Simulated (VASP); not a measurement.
# KCl in VASP: how settings move the LDA single point

The LDA single point of KCl built on the rocksalt prototype is repeated with altered inputs. Which of them can be trusted?

Code: VASP 6.6.1. PAW datasets, plane waves. Spin-unpolarised throughout; all numbers are computed.

### 1 The structure to begin with

The cell comes from an earlier relaxation with r2SCAN in another program.

The symmetry is Fm-3m (No. 225, cubic); a = 6.290 Å in the conventional setting, 31.10 Å³ an atom. K has 6 Cl at 3.14 Å; Cl has 6 K at 3.14 Å.

As a file:

```cif
data_structure
_symmetry_space_group_name_H-M 'P 1'
_symmetry_Int_Tables_number 1
_cell_length_a 4.4475
_cell_length_b 4.4475
_cell_length_c 4.4475
_cell_angle_alpha 60.000
_cell_angle_beta 60.000
_cell_angle_gamma 60.000
_cell_volume 62.21
loop_
_atom_site_label
_atom_site_type_symbol
_atom_site_fract_x
_atom_site_fract_y
_atom_site_fract_z
_atom_site_occupancy
K1 K 0.00000 0.00000 0.00000 1
Cl1 Cl 0.50000 0.50000 0.50000 1
```

### 2 The reference run

INCAR reads:

```
ENCUT = 520.000000
SIGMA = 0.010000
EDIFF = 1.00e-07
GGA = CA
PREC = Accurate
IBRION = -1
ISIF = 2
ISMEAR = 0
NBANDS = 15
NELM = 120
NSW = 0
LASPH = .TRUE.
LCHARG = .FALSE.
LWAVE = .FALSE.
LREAL = .FALSE.
```

KPOINTS reads:

```
KPOINTS created by Atomic Simulation Environment
0
Gamma
8 8 8
0 0 0
```

POSCAR reads:

```
K  Cl
 1.0000000000000000
     0.0000000000000000    3.1448483195468158    3.1448483195468158
     3.1448483195468158    0.0000000000000000    3.1448483195468158
     3.1448483195468158    3.1448483195468158    0.0000000000000000
 K   Cl
   1   1
Cartesian
 -0.0000000000000000 -0.0000000000000000 -0.0000000000000000
  3.1448483195468158  3.1448483195468158  3.1448483195468158
```

A file KPOINTS_OPT adds named points for the levels; it doesn't enter the self-consistent loop.

Potentials: the recommended LDA PAW datasets, 16 valence electrons.

Started as:

```
$ mpirun -np 1 vasp_std
```

The closing lines of the self-consistent loop in OSZICAR:

```text
DAV:  11    -0.737090707190E+01   -0.12054E-05   -0.34560E-06  1325   0.131E-02    0.567E-03
DAV:  12    -0.737090753367E+01   -0.46177E-06   -0.13483E-06  1018   0.805E-03    0.306E-03
DAV:  13    -0.737090750551E+01    0.28158E-07   -0.20512E-07  1073   0.327E-03
   1 F= -.73709075E+01 E0= -.73709075E+01  d E =-.305560E-46
```

Wall time 32 s (1 MPI rank of Intel Xeon Platinum 8488C, shared host); peak memory 0.19 GiB.

Values of the reference: energy (σ→0) -7.3709 eV, pressure -1.90 GPa, gap on the mesh 4.75 eV.

### 3 Variant 1

Changes to INCAR since step 2:

```diff
@@ -9,3 +9,2 @@
 NBANDS = 15
-NELM = 120
 NSW = 0
@@ -15 +14,3 @@
 LREAL = .FALSE.
+NELECT = 15.98
+NELM = 66
```

KPOINTS is that of step 2.

POSCAR is that of step 2.

Started as:

```
$ mpirun -np 1 vasp_std
```

Printed to the terminal (iteration lines stand in OSZICAR):

```text
POSCAR found type information on POSCAR K Cl
 POSCAR found :  2 types and       2 ions
 LDA part: xc-table for (Slater(with rela. corr.)+CA(PZ))
 , standard interpolation
 POSCAR, INCAR and KPOINTS ok, starting setup
 FFT: planning ... GRIDC
 FFT: planning ... GRID_SOFT
 FFT: planning ... GRID
 WAVECAR not read
 entering main loop
 the old and the new charge density differ
    0.340E+00
```

OSZICAR:

```text
N       E                     dE             d eps       ncg     rms          rms(c)
DAV:   1     0.107335646602E+03    0.10734E+03   -0.64233E+03   870   0.878E+02
DAV:   2    -0.683250862015E+00   -0.10802E+03   -0.98154E+02  1123   0.251E+02
DAV:   3    -0.737686349605E+01   -0.66936E+01   -0.66498E+01  1164   0.536E+01
DAV:   4    -0.760066757760E+01   -0.22380E+00   -0.22372E+00  1336   0.979E+00
DAV:   5    -0.760273874020E+01   -0.20712E-02   -0.20711E-02  1213   0.998E-01    0.340E+00
DAV:   6    -0.735559719156E+01    0.24714E+00   -0.33873E-01  1080   0.311E+00    0.271E+00
DAV:   7    -0.732914913608E+01    0.26448E-01   -0.60606E-02  1199   0.152E+00    0.156E+00
DAV:   8    -0.732873133259E+01    0.41780E-03   -0.10383E-02  1221   0.759E-01    0.219E-01
DAV:   9    -0.732871094318E+01    0.20389E-04   -0.50333E-04  1115   0.131E-01    0.795E-02
DAV:  10    -0.732882639143E+01   -0.11545E-03   -0.74371E-05   983   0.619E-02    0.794E-03
DAV:  11    -0.732882779351E+01   -0.14021E-05   -0.29534E-06  1334   0.116E-02    0.529E-03
DAV:  12    -0.732882822224E+01   -0.42872E-06   -0.10509E-06  1039   0.713E-03    0.266E-03
DAV:  13    -0.732882820945E+01    0.12787E-07   -0.16212E-07  1087   0.294E-03
   1 F= -.73288282E+01 E0= -.73287811E+01  d E =-.941697E-04
```

From OUTCAR:

```text
k-points           NKPTS =     29   k-points in BZ     NKDIM =     29   number of bands    NBANDS=     15

   NELECT =      15.9800    total number of electrons

   dimension x,y,z NGX =    36 NGY =   36 NGZ =   36
   dimension x,y,z NGXF=    72 NGYF=   72 NGZF=   72

  energy-cutoff  :      520.00
  volume of cell :       62.21
      direct lattice vectors                 reciprocal lattice vectors
     0.000000000  3.144848320  3.144848320    -0.158990180  0.158990180  0.158990180
     3.144848320  0.000000000  3.144848320     0.158990180 -0.158990180  0.158990180
     3.144848320  3.144848320  0.000000000     0.158990180  0.158990180 -0.158990180

 k-points in reciprocal lattice and weights: KPOINTS created by Atomic Simulation Env
   0.00000000  0.00000000  0.00000000       0.002
   0.12500000  0.00000000  0.00000000       0.016
   0.25000000  0.00000000  0.00000000       0.016
   0.37500000  0.00000000  0.00000000       0.016
   0.50000000  0.00000000  0.00000000       0.008
   0.12500000  0.12500000  0.00000000       0.012
   0.25000000  0.12500000  0.00000000       0.047
   0.37500000  0.12500000  0.00000000       0.047
[... 21 more k-points ...]

 E-fermi :  -2.1403

 k-point     1 :       0.0000    0.0000    0.0000
  band No.  band energies     occupation
      1     -28.8884      2.00000
      2     -14.1353      2.00000
      3     -12.5869      2.00000
      4     -12.5869      2.00000
      5     -12.5869      2.00000
      6      -2.1026      0.00000
      7      -2.1026      0.00000
      8      -2.1026      0.00000
      9       2.6858      0.00000
     10       6.0201      0.00000
     11       6.0201      0.00000
     12       6.0201      0.00000
     13       6.9511      0.00000
     14       6.9511      0.00000
     15      10.4188      0.00000

 k-point     2 :       0.1250    0.0000    0.0000
  band No.  band energies     occupation
      1     -28.8867      2.00000
      2     -14.1660      2.00000
      3     -12.5885      2.00000
      4     -12.5885      2.00000
      5     -12.5485      2.00000
      6      -2.3102      2.00000
      7      -2.1565      1.97777
      8      -2.1565      1.97777
      9       3.0737      0.00000
     10       5.8848      0.00000
     11       6.2190      0.00000
     12       6.2190      0.00000
     13       7.1666      0.00000
     14       7.1666      0.00000
     15      11.0370      0.00000

 k-point     3 :       0.2500    0.0000    0.0000
  band No.  band energies     occupation
      1     -28.8824      2.00000
      2     -14.2346      2.00000
      3     -12.5922      2.00000
      4     -12.5922      2.00000
      5     -12.4604      2.00000
      6      -2.7360      2.00000
      7      -2.2815      2.00000
      8      -2.2815      2.00000
      9       3.9735      0.00000
     10       5.7668      0.00000
     11       6.7843      0.00000
     12       6.7843      0.00000
     13       7.7581      0.00000
     14       7.7581      0.00000
     15      11.3140      0.00000

[... the tables of k-points 4 to 29 left out ...]

  Total       -0.8159341     -0.8159341     -0.8159341      0.0000000      0.0000000      0.0000000
  in kB      -21.0153478    -21.0153478    -21.0153478      0.0000000      0.0000000      0.0000000
  external PRESSURE =     -21.0153478 kB  Pullay stress =       0.0000000 kB

 POSITION                                       TOTAL-FORCE (eV/Angst)
 -----------------------------------------------------------------------------------
      0.00000      0.00000      0.00000        -0.000000     -0.000000     -0.000000
      3.14485      3.14485      3.14485         0.000000      0.000000      0.000000
 -----------------------------------------------------------------------------------
    total drift:                                0.000000      0.000000      0.000000

  FREE ENERGIE OF THE ION-ELECTRON SYSTEM (eV)
  ---------------------------------------------------
  free  energy   TOTEN  =        -7.3288282095 eV

  energy  without entropy=       -7.3287340398  energy(sigma->0) =       -7.32878112
```

Wall time 26 s (1 MPI rank of Intel Xeon Platinum 8488C, shared host); peak memory 0.18 GiB.

Changed: NELECT = 15.98, NELM = 66. The run ends normally. Its total energy is on another scale than the reference's. The pressure of a charged cell depends on the background and is no physical response. The cell is charged, with a uniform background to balance it.

### 4 Variant 2

INCAR reads:

```
ENCUT = 520.000000
EDIFF = 1.00e-07
GGA = CA
PREC = Accurate
IBRION = -1
ISIF = 2
NBANDS = 15
NELM = 120
NSW = 0
LASPH = .TRUE.
LCHARG = .FALSE.
LWAVE = .FALSE.
LREAL = .FALSE.
ALGO = All
ISMEAR = 1
SIGMA = 0.01
```

KPOINTS is that of step 2.

POSCAR is that of step 2.

Started as:

```
$ mpirun -np 1 vasp_std
```

Standard output, without the iteration lines:

```text
POSCAR found type information on POSCAR K Cl
 POSCAR found :  2 types and       2 ions
 LDA part: xc-table for (Slater(with rela. corr.)+CA(PZ))
 , standard interpolation
 POSCAR, INCAR and KPOINTS ok, starting setup
 FFT: planning ... GRIDC
 FFT: planning ... GRID_SOFT
 FFT: planning ... GRID
 WAVECAR not read
 entering main loop
 gam= 0.000 g(H,U,f)=  0.100E+01 0.433E+00-0.110E-09 ort(H,U,f) = 0.000E+00 0.000E+00 0.000E+00
 gam= 0.000 trial= 0.400  step=  0.4390 mean=  0.4000
 gam= 0.063 g(H,U,f)=  0.541E-01 0.362E-01 0.282E-11 ort(H,U,f) =-0.144E+00 0.132E+00-0.124E-10
 gam= 0.063 trial= 0.404  step=  0.7817 mean=  0.4039
 gam= 0.375 g(H,U,f)=  0.286E-01 0.520E-02-0.300E-18 ort(H,U,f) =-0.179E-01 0.168E-01-0.100E-17
 gam= 0.375 trial= 0.442  step=  0.6247 mean=  0.4417
 gam= 0.150 g(H,U,f)=  0.495E-02 0.122E-03 0.185E-12 ort(H,U,f) =-0.176E-02 0.161E-02 0.438E-12
 gam= 0.150 trial= 0.460  step=  0.5603 mean=  0.4600
 gam= 0.114 g(H,U,f)=  0.573E-03 0.477E-05-0.218E-52 ort(H,U,f) = 0.953E-05-0.294E-04-0.551E-51
 gam= 0.114 trial= 0.470  step=  0.6103 mean=  0.4700
 gam= 0.185 g(H,U,f)=  0.105E-03 0.208E-05-0.320E-51 ort(H,U,f) = 0.300E-05-0.299E-05 0.725E-50
 gam= 0.185 trial= 0.484  step=  0.6657 mean=  0.4840
 gam= 0.262 g(H,U,f)=  0.268E-04 0.118E-05-0.626E-52 ort(H,U,f) =-0.123E-05 0.124E-05 0.210E-51
 gam= 0.262 trial= 0.502  step=  0.9569 mean=  0.5022
 gam= 0.470 g(H,U,f)=  0.131E-04 0.727E-07-0.135E-54 ort(H,U,f) =-0.361E-06 0.368E-06-0.495E-55
 gam= 0.470 trial= 0.548  step=  0.8794 mean=  0.5477
 gam= 0.382 g(H,U,f)=  0.499E-05 0.482E-07-0.447E-56 ort(H,U,f) = 0.198E-06-0.197E-06-0.136E-55
 gam= 0.382 trial= 0.581  step=  0.8128 mean=  0.5808
 gam= 0.206 g(H,U,f)=  0.999E-06 0.371E-07-0.259E-57 ort(H,U,f) = 0.262E-07-0.270E-07 0.446E-56
 gam= 0.206 trial= 0.604  step=  0.8081 mean=  0.6040
 gam= 0.248 g(H,U,f)=  0.244E-06 0.121E-07-0.413E-55 ort(H,U,f) =-0.179E-07 0.178E-07-0.196E-55
 gam= 0.248 trial= 0.624  step=  0.7732 mean=  0.6244
 gam= 0.248 g(H,U,f)=  0.621E-07 0.143E-08-0.462E-54 ort(H,U,f) =-0.470E-08 0.468E-08-0.301E-54
 gam= 0.248 trial= 0.639  step=  0.9745 mean=  0.6393
 final diagonalization occupied
```

OSZICAR:

```text
N       E                     dE             d eps       ncg     rms           ort
DAV:   1     0.107505357271E+03    0.10751E+03   -0.80864E+03   435   0.995E+02
DAV:   2    -0.729740718888E+00   -0.10824E+03   -0.98306E+02   435   0.252E+02
DAV:   3    -0.744149887492E+01   -0.67118E+01   -0.66709E+01   435   0.537E+01
DAV:   4    -0.766544788273E+01   -0.22395E+00   -0.22389E+00   435   0.980E+00
DAV:   5    -0.766751599407E+01   -0.20681E-02   -0.20715E-02   435   0.998E-01
SDA:   6    -0.700916245638E+01    0.65835E+00   -0.20715E-02   435   0.144E+01   0.000E+00
CGA:   7    -0.732406540434E+01   -0.31490E+00   -0.31537E+00   435   0.902E-01  -0.119E-01
CGA:   8    -0.735884022850E+01   -0.34775E-01   -0.34972E-01   435   0.338E-01  -0.110E-02
CGA:   9    -0.736926293731E+01   -0.10423E-01   -0.10442E-01   435   0.507E-02  -0.146E-03
CGA:  10    -0.737067448393E+01   -0.14115E-02   -0.14133E-02   435   0.578E-03  -0.199E-04
CGA:  11    -0.737085018391E+01   -0.17570E-03   -0.17570E-03   435   0.107E-03   0.177E-08
CGA:  12    -0.737088570008E+01   -0.35516E-04   -0.35515E-04   435   0.280E-04   0.132E-07
CGA:  13    -0.737089910252E+01   -0.13402E-04   -0.13401E-04   435   0.132E-04   0.693E-08
CGA:  14    -0.737090489664E+01   -0.57941E-05   -0.57937E-05   435   0.503E-05   0.139E-08
CGA:  15    -0.737090694258E+01   -0.20459E-05   -0.20461E-05   435   0.104E-05  -0.848E-09
CGA:  16    -0.737090736130E+01   -0.41872E-06   -0.41873E-06   435   0.257E-06  -0.983E-10
CGA:  17    -0.737090746048E+01   -0.99186E-07   -0.99188E-07   435   0.635E-07  -0.157E-10
   1 F= -.73709075E+01 E0= -.73709075E+01  d E =0.701500E-50
```

OUTCAR, selected sections:

```text
k-points           NKPTS =     29   k-points in BZ     NKDIM =     29   number of bands    NBANDS=     15

   NELECT =      16.0000    total number of electrons

   dimension x,y,z NGX =    36 NGY =   36 NGZ =   36
   dimension x,y,z NGXF=    72 NGYF=   72 NGZF=   72

  energy-cutoff  :      520.00
  volume of cell :       62.21
      direct lattice vectors                 reciprocal lattice vectors
     0.000000000  3.144848320  3.144848320    -0.158990180  0.158990180  0.158990180
     3.144848320  0.000000000  3.144848320     0.158990180 -0.158990180  0.158990180
     3.144848320  3.144848320  0.000000000     0.158990180  0.158990180 -0.158990180

 k-points in reciprocal lattice and weights: KPOINTS created by Atomic Simulation Env
   0.00000000  0.00000000  0.00000000       0.002
   0.12500000  0.00000000  0.00000000       0.016
   0.25000000  0.00000000  0.00000000       0.016
   0.37500000  0.00000000  0.00000000       0.016
   0.50000000  0.00000000  0.00000000       0.008
   0.12500000  0.12500000  0.00000000       0.012
   0.25000000  0.12500000  0.00000000       0.047
   0.37500000  0.12500000  0.00000000       0.047
[... 21 more k-points ...]

 E-fermi :  -1.9722

 k-point     1 :       0.0000    0.0000    0.0000
  band No.  band energies     occupation
      1     -28.9047      2.00000
      2     -14.1049      2.00000
      3     -12.6027      2.00000
      4     -12.6027      2.00000
      5     -12.6027      2.00000
      6      -2.0771      2.00000
      7      -2.0771      2.00000
      8      -2.0771      2.00000
      9       2.6755      0.00000
     10       6.0089      0.00000
     11       6.0089      0.00000
     12       6.0089      0.00000
     13       6.9431      0.00000
     14       6.9431      0.00000
     15      10.4007      0.00000

 k-point     2 :       0.1250    0.0000    0.0000
  band No.  band energies     occupation
      1     -28.9030      2.00000
      2     -14.1369      2.00000
      3     -12.6043      2.00000
      4     -12.6043      2.00000
      5     -12.5627      2.00000
      6      -2.2868      2.00000
      7      -2.1314      2.00000
      8      -2.1314      2.00000
      9       3.0648      0.00000
     10       5.8736      0.00000
     11       6.2079      0.00000
     12       6.2079      0.00000
     13       7.1589      0.00000
     14       7.1589      0.00000
     15      11.0194      0.00000

 k-point     3 :       0.2500    0.0000    0.0000
  band No.  band energies     occupation
      1     -28.8987      2.00000
      2     -14.2084      2.00000
      3     -12.6080      2.00000
      4     -12.6080      2.00000
      5     -12.4716      2.00000
      6      -2.7158      2.00000
      7      -2.2572      2.00000
      8      -2.2572      2.00000
      9       3.9660      0.00000
     10       5.7566      0.00000
     11       6.7731      0.00000
     12       6.7731      0.00000
     13       7.7510      0.00000
     14       7.7510      0.00000
     15      11.3011      0.00000

[... the tables of k-points 4 to 29 left out ...]

  Total       -0.7362707     -0.7362707     -0.7362707     -0.0000000      0.0000000      0.0000000
  in kB      -18.9635206    -18.9635206    -18.9635206     -0.0000000      0.0000000      0.0000000
  external PRESSURE =     -18.9635206 kB  Pullay stress =       0.0000000 kB

 POSITION                                       TOTAL-FORCE (eV/Angst)
 -----------------------------------------------------------------------------------
      0.00000      0.00000      0.00000         0.000000     -0.000000     -0.000000
      3.14485      3.14485      3.14485        -0.000000      0.000000      0.000000
 -----------------------------------------------------------------------------------
    total drift:                                0.000000      0.000000      0.000000

  FREE ENERGIE OF THE ION-ELECTRON SYSTEM (eV)
  ---------------------------------------------------
  free  energy   TOTEN  =        -7.3709074605 eV

  energy  without entropy=       -7.3709074605  energy(sigma->0) =       -7.37090746
```

Wall time 24 s (1 MPI rank of Intel Xeon Platinum 8488C, shared host); peak memory 0.2 GiB.

VASP runs to the end. Against the reference the energy moves by less than 0.1 meV/atom.

(Continued in part 2 of 2.)
